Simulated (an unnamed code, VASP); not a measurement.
# Cross-check of TePtS between VASP and the unnamed code, part 2 of 3

Aim: how closely do two programs agree when they are given the same cell, functional and k mesh? The cell is taken from a series of runs on this material, whose earlier steps may have relaxed, scaled, displaced or heated it; both programs get it as it stands.

VASP 6.6.1 and the unnamed code.

So far: Starting point; the unnamed code: zone-centre phonons, PBE, pair 1.

## Step 3: VASP: zone-centre phonons, PBE, pair 1

Level of this step: PBE; plane waves and PAW (Pt, S, Te) (VASP).

The same cell, functional and mesh now go to VASP, with its own data sets.

Lines of VASP's logs that name or quote its potential files are left out.

Contents of INCAR:

```
SYSTEM = TePtS
PREC = Accurate
ENCUT = 500
EDIFF = 1E-08
NELM = 120
ISMEAR = 0
SIGMA = 0.01
LREAL = .FALSE.
ALGO = Normal
GGA = PE
NBANDS = 17
LASPH = .TRUE.
LORBIT = 11
LWAVE = .FALSE.
LCHARG = .FALSE.
ISIF = 2
IBRION = 8
GGA_COMPAT = .FALSE.
EFERMI = MIDGAP
NELMDL = -8
KPAR = 2
```

Contents of POSCAR:

```
TePtS
1.0
    3.6963773488      0.0000000000      0.0000000000
   -1.8481886744      3.2011566861      0.0000000000
    0.0000000000      0.0000000000     30.0000000000
Pt S Te
1 1 1
Direct
    0.0000000000      0.0000000000      0.3353671190
    0.3333333333      0.6666666667      0.3766069321
    0.6666666667      0.3333333333      0.2846926155
```

Contents of KPOINTS:

```
Automatic mesh
0
Gamma
9 9 1
0 0 0
```

Potentials, in the order of the species: Pt, S and Te (PBE family, release 64).

On the command line:

```console
$ mpirun -np 2 vasp_std
```

Numbers of over 12 decimals in the logs are rounded to 6 here.

Output:

```text
[banner, memory and clock lines left out]
running    2 mpi-ranks, on    1 nodes
 distrk:  each k-point on    1 cores,    2 groups
 distr:  one band on    1 cores,    1 groups

 POSCAR found type information on POSCAR PtS Te
 POSCAR found :  3 types and       3 ions
 LDA part: xc-table for (Slater+PW92), standard interpolation
 POSCAR, INCAR and KPOINTS ok, starting setup
 FFT: planning ... GRIDC
 FFT: planning ... GRID_SOFT
 FFT: planning ... GRID
 WAVECAR not read
 entering main loop
       N       E                     dE             d eps       ncg     rms          rms(c)
DAV:   1     0.168908606231E+03    0.16891E+03   -0.65394E+03   408   0.870E+02
DAV:   2     0.441735728356E+01   -0.16449E+03   -0.15509E+03   665   0.157E+02
DAV:   3    -0.148203289434E+02   -0.19238E+02   -0.19090E+02   519   0.674E+01
DAV:   4    -0.151844556823E+02   -0.36413E+00   -0.36360E+00   550   0.112E+01
DAV:   5    -0.151917053510E+02   -0.72497E-02   -0.72493E-02   652   0.156E+00
DAV:   6    -0.151918430945E+02   -0.13774E-03   -0.13774E-03   606   0.164E-01
DAV:   7    -0.151918444614E+02   -0.13669E-05   -0.13667E-05   652   0.171E-02
DAV:   8    -0.151918444826E+02   -0.21210E-07   -0.21282E-07   614   0.190E-03    0.142E+01
DAV:   9    -0.143062333406E+02    0.88561E+00   -0.51379E+00   551   0.207E+01    0.903E+00
DAV:  10    -0.142278838984E+02    0.78349E-01   -0.19913E+00   508   0.112E+01    0.347E+00
DAV:  11    -0.141464193238E+02    0.81465E-01   -0.30083E-01   548   0.436E+00    0.657E-01
DAV:  12    -0.141461046308E+02    0.31469E-03   -0.49561E-02   516   0.161E+00    0.445E-01
DAV:  13    -0.141455847674E+02    0.51986E-03   -0.41618E-03   590   0.423E-01    0.262E-01
DAV:  14    -0.141456226549E+02   -0.37888E-04   -0.96663E-04   539   0.170E-01    0.156E-01
[...]
DAV:  26    -0.141458544342E+02   -0.97356E-06   -0.12271E-08   445   0.443E-04    0.338E-04
DAV:  27    -0.141458548507E+02   -0.41655E-06   -0.34728E-09   437   0.188E-04    0.148E-04
DAV:  28    -0.141458549879E+02   -0.13716E-06   -0.35996E-10   430   0.991E-05    0.958E-05
DAV:  29    -0.141458551105E+02   -0.12255E-06   -0.77113E-10   385   0.153E-04    0.529E-05
DAV:  30    -0.141458551336E+02   -0.23185E-07    0.11684E-10   422   0.502E-05    0.416E-05
DAV:  31    -0.141458551524E+02   -0.18707E-07    0.18318E-10   367   0.287E-05    0.195E-05
DAV:  32    -0.141458551653E+02   -0.12959E-07    0.20276E-10   382   0.230E-05    0.146E-05
DAV:  33    -0.141458551705E+02   -0.52169E-08    0.24145E-10   397   0.133E-05
   1 F= -.14145855E+02 E0= -.14145855E+02  d E =0.000000E+00
 Linear response reoptimize wavefunctions to high precision
DAV:   1    -0.141458551729E+02   -0.23692E-08    0.25648E-10   390   0.878E-06
DAV:   2    -0.141458551729E+02    0.10004E-10    0.25504E-10   446   0.237E-06
 Linear response DOF=           6
 Linear response progress:
  Degree of freedom:   1/  6
       N       E                     dE             d eps       ncg     rms          rms(c)
RMM:   1    -0.253197213561E+00   -0.25320E+00   -0.25041E-01  2559   0.337E+00
RMM:   2    -0.247176904499E+00    0.60203E-02   -0.74426E-03  2147   0.525E-01    0.219E-01
RMM:   3    -0.247092171195E+00    0.84733E-04   -0.44580E-04  2161   0.134E-01    0.134E-01
RMM:   4    -0.247779905200E+00   -0.68773E-03   -0.76472E-04  2259   0.157E-01    0.236E-02
RMM:   5    -0.247728895939E+00    0.51009E-04   -0.50076E-05  2283   0.443E-02    0.103E-02
RMM:   6    -0.247733198066E+00   -0.43021E-05   -0.88564E-06  2338   0.168E-02    0.230E-03
RMM:   7    -0.247720678648E+00    0.12519E-04   -0.17650E-06  2429   0.740E-03    0.145E-03
RMM:   8    -0.247708656102E+00    0.12023E-04   -0.87325E-07  2372   0.282E-03    0.270E-04
RMM:   9    -0.247708183909E+00    0.47219E-06   -0.44529E-07  2531   0.610E-04    0.196E-04
RMM:  10    -0.247708956112E+00   -0.77220E-06   -0.12331E-08  2491   0.344E-04    0.316E-05
RMM:  11    -0.247709162926E+00   -0.20681E-06   -0.41278E-08  2573   0.998E-05    0.165E-05
RMM:  12    -0.247709173293E+00   -0.10367E-07    0.67996E-09  2564   0.303E-05    0.945E-06
RMM:  13    -0.247709242309E+00   -0.69016E-07    0.58561E-09  2485   0.225E-05    0.225E-06
RMM:  14    -0.247709267036E+00   -0.24727E-07    0.28274E-09  2604   0.132E-05    0.226E-06
RMM:  15    -0.247709260848E+00    0.61879E-08    0.44879E-09  2472   0.121E-05    0.494E-07
 first order change of Fermi-energy  -0.15049E-01
 force on displaced ion       1 direction 1 : -14.358  -0.001  -0.000
 Linear response progress:
  Degree of freedom:   2/  6
       N       E                     dE             d eps       ncg     rms          rms(c)
RMM:   1    -0.292099162761E+00   -0.29210E+00   -0.25392E-01   771   0.336E+00
RMM:   2    -0.285954693675E+00    0.61445E-02   -0.76643E-03   655   0.552E-01    0.254E-01
RMM:   3    -0.285821730025E+00    0.13296E-03   -0.84768E-04   697   0.163E-01    0.144E-01
RMM:   4    -0.286257420350E+00   -0.43569E-03   -0.51037E-04   722   0.119E-01    0.718E-02
RMM:   5    -0.286410052575E+00   -0.15263E-03   -0.20283E-04   726   0.668E-02    0.192E-02
RMM:   6    -0.286418076136E+00   -0.80236E-05   -0.21497E-05   718   0.247E-02    0.787E-03
RMM:   7    -0.286388176827E+00    0.29899E-04   -0.84898E-06   729   0.159E-02    0.327E-03
RMM:   8    -0.286380978648E+00    0.71982E-05   -0.74387E-07   710   0.523E-03    0.198E-03
[...]
RMM:   2    -0.986444057113E-01    0.17369E-02   -0.28280E-03  2299   0.317E-01    0.144E-01
RMM:   3    -0.987351313387E-01   -0.90726E-04   -0.12240E-04  2257   0.698E-02    0.773E-02
RMM:   4    -0.989103825606E-01   -0.17525E-03   -0.40203E-05  2336   0.376E-02    0.120E-02
RMM:   5    -0.989094046384E-01    0.97792E-06   -0.12271E-06  2459   0.868E-03    0.478E-03
RMM:   6    -0.988905045536E-01    0.18900E-04   -0.43441E-07  2445   0.354E-03    0.129E-03
RMM:   7    -0.988968065705E-01   -0.63020E-05   -0.16907E-07  2453   0.113E-03    0.411E-04
RMM:   8    -0.988971690525E-01   -0.36248E-06   -0.12194E-07  2531   0.319E-04    0.111E-04
RMM:   9    -0.988970177725E-01    0.15128E-06    0.65235E-08  2541   0.952E-05    0.545E-05
RMM:  10    -0.988968690744E-01    0.14870E-06    0.11844E-08  2490   0.849E-05    0.129E-05
RMM:  11    -0.988969523649E-01   -0.83291E-07   -0.16517E-08  2617   0.265E-05    0.733E-06
RMM:  12    -0.988969941096E-01   -0.41745E-07    0.36622E-08  2558   0.165E-05    0.502E-06
RMM:  13    -0.988970068122E-01   -0.12703E-07    0.45786E-08  2481   0.156E-05    0.121E-06
RMM:  14    -0.988970049495E-01    0.18627E-08    0.25986E-08  2368   0.117E-05    0.466E-07
 first order change of Fermi-energy   0.32539E+00
 force on displaced ion       2 direction 1 :  -6.684  -0.001   0.000
 Linear response progress:
  Degree of freedom:   4/  6
       N       E                     dE             d eps       ncg     rms          rms(c)
RMM:   1    -0.140132638029E+00   -0.14013E+00    0.44862E-03   933   0.190E+00
RMM:   2    -0.137540426944E+00    0.25922E-02   -0.27811E-03   680   0.315E-01    0.222E-01
RMM:   3    -0.137381371637E+00    0.15906E-03   -0.23135E-04   697   0.811E-02    0.137E-01
RMM:   4    -0.137399444527E+00   -0.18073E-04   -0.17113E-04   722   0.711E-02    0.366E-02
RMM:   5    -0.137385316596E+00    0.14128E-04   -0.60307E-05   724   0.389E-02    0.105E-02
RMM:   6    -0.137401867314E+00   -0.16551E-04   -0.21014E-06   717   0.771E-03    0.531E-03
RMM:   7    -0.137403771530E+00   -0.19042E-05   -0.63068E-07   727   0.339E-03    0.199E-03
RMM:   8    -0.137404599043E+00   -0.82751E-06   -0.53003E-08   730   0.157E-03    0.917E-04
RMM:   9    -0.137403749293E+00    0.84975E-06   -0.35810E-08   733   0.101E-03    0.331E-04
RMM:  10    -0.137405170756E+00   -0.14215E-05    0.14265E-08   745   0.268E-04    0.141E-04
RMM:  11    -0.137407360006E+00   -0.21892E-05    0.76065E-08   719   0.268E-04    0.646E-05
RMM:  12    -0.137407741866E+00   -0.38186E-06    0.38625E-07   758   0.173E-04    0.356E-05
RMM:  13    -0.137408970675E+00   -0.12288E-05    0.10160E-07   762   0.218E-04    0.254E-05
RMM:  14    -0.137409104389E+00   -0.13371E-06    0.37932E-08   771   0.963E-05    0.221E-05
RMM:  15    -0.137409138878E+00   -0.34489E-07   -0.18295E-07   763   0.379E-05    0.106E-05
RMM:  16    -0.137409118311E+00    0.20567E-07    0.45899E-08   789   0.576E-05    0.380E-06
RMM:  17    -0.137409128318E+00   -0.10007E-07   -0.12679E-08   721   0.231E-05    0.234E-06
RMM:  18    -0.137409138698E+00   -0.10379E-07   -0.14374E-08   758   0.279E-05    0.198E-06
RMM:  19    -0.137409138873E+00   -0.17496E-09    0.99847E-08   700   0.165E-05    0.890E-07
 first order change of Fermi-energy   0.24853E+00
 force on displaced ion       2 direction 3 :  -0.000   0.000  -9.229
 Linear response progress:
  Degree of freedom:   5/  6
       N       E                     dE             d eps       ncg     rms          rms(c)
RMM:   1    -0.394230536975E-01   -0.39423E-01    0.25031E-02  3453   0.103E+00
RMM:   2    -0.392644032356E-01    0.15865E-03   -0.17324E-03  2325   0.209E-01    0.858E-02
RMM:   3    -0.392271299833E-01    0.37273E-04   -0.77208E-05  2264   0.522E-02    0.540E-02
RMM:   4    -0.392026632905E-01    0.24467E-04   -0.30422E-05  2347   0.319E-02    0.613E-03
RMM:   5    -0.391941847191E-01    0.84786E-05   -0.15641E-06  2483   0.646E-03    0.337E-03
RMM:   6    -0.391862118070E-01    0.79729E-05   -0.29314E-07  2433   0.300E-03    0.844E-04
RMM:   7    -0.391858758845E-01    0.33592E-06   -0.25883E-07  2517   0.722E-04    0.520E-04
RMM:   8    -0.391857834071E-01    0.92477E-07   -0.16707E-07  2530   0.306E-04    0.251E-04
RMM:   9    -0.391856956090E-01    0.87798E-07   -0.90064E-08  2519   0.129E-04    0.846E-05
RMM:  10    -0.391856681206E-01    0.27488E-07   -0.32417E-08  2548   0.559E-05    0.293E-05
RMM:  11    -0.391856695930E-01   -0.14724E-08   -0.19356E-08  2539   0.271E-05    0.814E-06
 first order change of Fermi-energy  -0.31022E+00
 force on displaced ion       3 direction 1 :  -8.466  -0.000  -0.000
 Linear response progress:
  Degree of freedom:   6/  6
       N       E                     dE             d eps       ncg     rms          rms(c)
RMM:   1    -0.811970041362E-01   -0.81197E-01    0.29183E-02   944   0.104E+00
RMM:   2    -0.805779076441E-01    0.61910E-03   -0.14465E-03   673   0.214E-01    0.148E-01
RMM:   3    -0.803939220336E-01    0.18399E-03   -0.20239E-04   723   0.722E-02    0.967E-02
RMM:   4    -0.803541619406E-01    0.39760E-04   -0.17711E-04   741   0.567E-02    0.550E-02
RMM:   5    -0.802915360717E-01    0.62626E-04   -0.61029E-05   731   0.364E-02    0.142E-02
RMM:   6    -0.803024784113E-01   -0.10942E-04   -0.42119E-06   733   0.123E-02    0.836E-03
RMM:   7    -0.803084761763E-01   -0.59978E-05   -0.10929E-06   735   0.533E-03    0.198E-03
RMM:   8    -0.803109414262E-01   -0.24652E-05   -0.14113E-07   737   0.208E-03    0.137E-03
RMM:   9    -0.803137236696E-01   -0.27822E-05   -0.95323E-08   739   0.169E-03    0.750E-04
RMM:  10    -0.803157335577E-01   -0.20099E-05    0.71275E-08   735   0.482E-04    0.476E-04
RMM:  11    -0.803201491809E-01   -0.44156E-05    0.20388E-07   755   0.748E-04    0.169E-04
RMM:  12    -0.803218827980E-01   -0.17336E-05   -0.26058E-07   770   0.365E-04    0.146E-04
RMM:  13    -0.803233830188E-01   -0.15002E-05    0.11729E-08   779   0.383E-04    0.619E-05
RMM:  14    -0.803235274714E-01   -0.14445E-06   -0.97957E-08   787   0.123E-04    0.396E-05
RMM:  15    -0.803235930314E-01   -0.65560E-07   -0.25541E-07   798   0.124E-04    0.157E-05
RMM:  16    -0.803235775485E-01    0.15483E-07   -0.19975E-07   809   0.101E-04    0.208E-05
RMM:  17    -0.803236384907E-01   -0.60942E-07   -0.24351E-08   800   0.632E-05    0.529E-06
RMM:  18    -0.803236426767E-01   -0.41860E-08   -0.96737E-08   753   0.197E-05    0.423E-06
 first order change of Fermi-energy  -0.63416E-02
 force on displaced ion       3 direction 3 :   0.000   0.000  -9.381
 Linear response finished
```

Parts of OUTCAR (step 3):

```text
ion  position               nearest neighbor table
   1  0.000  0.000  0.335-   2 2.47   2 2.47   2 2.47   3 2.62   3 2.62   3 2.62
   2  0.333  0.667  0.377-   1 2.47   1 2.47   1 2.47
   3  0.667  0.333  0.285-   1 2.62   1 2.62   1 2.62

  LATTYP: Found a hexagonal cell.
 ALAT       =     3.6963773488
 C/A-ratio  =     8.1160544958

 Subroutine GETGRP returns: Found  6 space group operations
 (whereof  6 operations were pure point group operations)

The static configuration has the point symmetry C_3v.

 Found     12 irreducible k-points:

   k-points           NKPTS =     12   k-points in BZ     NKDIM =     12   number of bands    NBANDS=     17

   dimension x,y,z NGX =    28 NGY =   28 NGZ =  224
   dimension x,y,z NGXF=    56 NGYF=   56 NGZF=  448

   ENCUT  =  500.0 eV  36.75 Ry    6.06 a.u.   6.74  6.74 54.70*2*pi/ulx,y,z

   NELECT =      22.0000    total number of electrons

 k-points in reciprocal lattice and weights: Automatic mesh
   0.00000000  0.00000000  0.00000000       0.012
   0.11111111 -0.00000000  0.00000000       0.074
   0.22222222 -0.00000000  0.00000000       0.074
   0.33333333 -0.00000000  0.00000000       0.074
   0.44444444 -0.00000000  0.00000000       0.074
   0.11111111  0.11111111  0.00000000       0.074
   0.22222222  0.11111111  0.00000000       0.148
   0.33333333  0.11111111  0.00000000       0.148
   0.44444444  0.11111111  0.00000000       0.074
   0.22222222  0.22222222  0.00000000       0.074
   0.33333333  0.22222222  0.00000000       0.148
   0.33333333  0.33333333  0.00000000       0.025

 average (electrostatic) potential at core
       1 -77.4791       2 -94.4767       3 -97.6627

  Total        1.7955701      1.7955701     -0.1136507      0.0000000      0.0000000      0.0000000
  in kB        8.1041687      8.1041687     -0.5129539      0.0000000      0.0000000      0.0000000
  external PRESSURE =       5.2317945 kB  Pullay stress =       0.0000000 kB

  energy-cutoff  :      500.00
  volume of cell :      354.98
      direct lattice vectors                 reciprocal lattice vectors
     3.696377349  0.000000000  0.000000000     0.270535150  0.156193542  0.000000000
    -1.848188674  3.201156686  0.000000000     0.000000000  0.312387083  0.000000000
     0.000000000  0.000000000 30.000000000     0.000000000  0.000000000  0.033333333

 POSITION                                       TOTAL-FORCE (eV/Angst)
 -----------------------------------------------------------------------------------
      0.00000      0.00000     10.06101        -0.000000      0.000000     -0.001486
     -0.00000      2.13410     11.29821         0.000000      0.000000     -0.031251
      1.84819      1.06705      8.54078        -0.000000     -0.000000      0.032738
 -----------------------------------------------------------------------------------
    total drift:                               -0.000000     -0.000000      0.000233

 Eigenvectors and eigenvalues of the dynamical matrix
 ----------------------------------------------------

   1 f  =    8.890268 THz    55.859199 2PiTHz  296.547408 cm-1    36.767176 meV
             X         Y         Z           dx          dy          dz
      0.000000  0.000000 10.061014     0.000000    0.000000    0.344747
     -0.000000  2.134104 11.298208     0.000000    0.000000   -0.937676
      1.848189  1.067052  8.540778    -0.000000   -0.000000    0.043740

   2 f  =    7.765618 THz    48.792814 2PiTHz  259.033118 cm-1    32.115999 meV
             X         Y         Z           dx          dy          dz
      0.000000  0.000000 10.061014     0.000001    0.438008   -0.000000
     -0.000000  2.134104 11.298208    -0.000002   -0.894117   -0.000000
      1.848189  1.067052  8.540778    -0.000000   -0.093293   -0.000000

   3 f  =    7.765618 THz    48.792814 2PiTHz  259.033118 cm-1    32.115999 meV
             X         Y         Z           dx          dy          dz
      0.000000  0.000000 10.061014    -0.438008    0.000001   -0.000000
     -0.000000  2.134104 11.298208     0.894117   -0.000002   -0.000000
      1.848189  1.067052  8.540778     0.093293   -0.000000   -0.000000

   4 f  =    5.283205 THz    33.195359 2PiTHz  176.228763 cm-1    21.849572 meV
             X         Y         Z           dx          dy          dz
      0.000000  0.000000 10.061014     0.000000    0.000000    0.575593
     -0.000000  2.134104 11.298208     0.000000    0.000000    0.174356
      1.848189  1.067052  8.540778    -0.000000    0.000000   -0.798932

   5 f  =    4.984567 THz    31.318958 2PiTHz  166.267257 cm-1    20.614503 meV
             X         Y         Z           dx          dy          dz
      0.000000  0.000000 10.061014     0.000003   -0.508253   -0.000000
     -0.000000  2.134104 11.298208     0.000002   -0.331900   -0.000000
      1.848189  1.067052  8.540778    -0.000005    0.794683   -0.000000

   6 f  =    4.984567 THz    31.318958 2PiTHz  166.267257 cm-1    20.614503 meV
             X         Y         Z           dx          dy          dz
      0.000000  0.000000 10.061014    -0.508253   -0.000003    0.000000
     -0.000000  2.134104 11.298208    -0.331900   -0.000002    0.000000
      1.848189  1.067052  8.540778     0.794683    0.000005    0.000000

   7 f/i=    0.000508 THz     0.003195 2PiTHz    0.016961 cm-1     0.002103 meV
             X         Y         Z           dx          dy          dz
      0.000000  0.000000 10.061014     0.204911   -0.712629   -0.000000
     -0.000000  2.134104 11.298208     0.083086   -0.288953   -0.000000
      1.848189  1.067052  8.540778     0.165755   -0.576455   -0.000000

   8 f/i=    0.000508 THz     0.003195 2PiTHz    0.016961 cm-1     0.002103 meV
             X         Y         Z           dx          dy          dz
      0.000000  0.000000 10.061014    -0.712629   -0.204911    0.000000
     -0.000000  2.134104 11.298208    -0.288953   -0.083086    0.000000
      1.848189  1.067052  8.540778    -0.576455   -0.165755    0.000000

   9 f/i=    0.000606 THz     0.003805 2PiTHz    0.020198 cm-1     0.002504 meV
             X         Y         Z           dx          dy          dz
      0.000000  0.000000 10.061014     0.000000   -0.000000    0.741513
     -0.000000  2.134104 11.298208     0.000000   -0.000000    0.300606
      1.848189  1.067052  8.540778     0.000000   -0.000000    0.599829

 ELASTIC MODULI CONTR FROM IONIC RELAXATION (kBar)
 Direction    XX          YY          ZZ          XY          YZ          ZX
 --------------------------------------------------------------------------------
 XX        -179.5722    -91.8458   -160.7129     -0.0000     79.0895      0.0000
 YY         -91.8458   -179.5722   -160.7129     -0.0000    -79.0895      0.0000
 ZZ        -160.7129   -160.7129   -194.2646     -0.0000     -0.0000      0.0000
 XY          -0.0000     -0.0000     -0.0000    -43.8632      0.0000     73.8434
 YZ          79.0895    -79.0895     -0.0000      0.0000   -144.3307      0.0000
 ZX           0.0000      0.0000      0.0000     73.8434      0.0000   -125.7114
 --------------------------------------------------------------------------------
```

## Step 4: Differences

Known differences besides the potentials themselves: fixed occupations in the unnamed code, narrow Gaussian smearing in VASP; the unnamed code cuts the interaction across the vacuum, VASP repeats the sheet without a dipole correction; the data sets hold 40 valence electrons in the unnamed code (on its PAW soft_1 files) and 22 in VASP; the cutoff is 420 eV in the unnamed code and 500 eV in VASP. Total energies have different zeros and are not compared.

The two programs side by side:

```csv
quantity,unnamed code,VASP,difference
optical mode 1 to 2 (cm⁻¹),166.8,166.3,+0.30 %
optical mode 3 (cm⁻¹),176.3,176.2,+0.06 %
optical mode 4 to 5 (cm⁻¹),260.0,259.0,+0.38 %
optical mode 6 (cm⁻¹),297.0,296.5,+0.16 %
```

Modes are paired by rising frequency, not by their patterns, so a pair may set unlike modes beside each other; they are those without the splitting of longitudinal modes. Where the cell holds vacuum, a pressure given here is an average over it and none of the material.

[end of part 2 of 3]

[Lines on the potential files, build, host, timing and source positions are cut from VASP's logs without a mark.]

[Logs are printed without paths, hosts, clocks, repeated set-up lines and the standing remarks that a program may print on its own settings, such as how far it seeks lower states.]

[Hosts, paths, dates, database ids (printed as entryN), source tags and the programs' standing remarks are cut or masked in the printed files.]

[VASP runs that did not converge can be left out without a line of their own.]
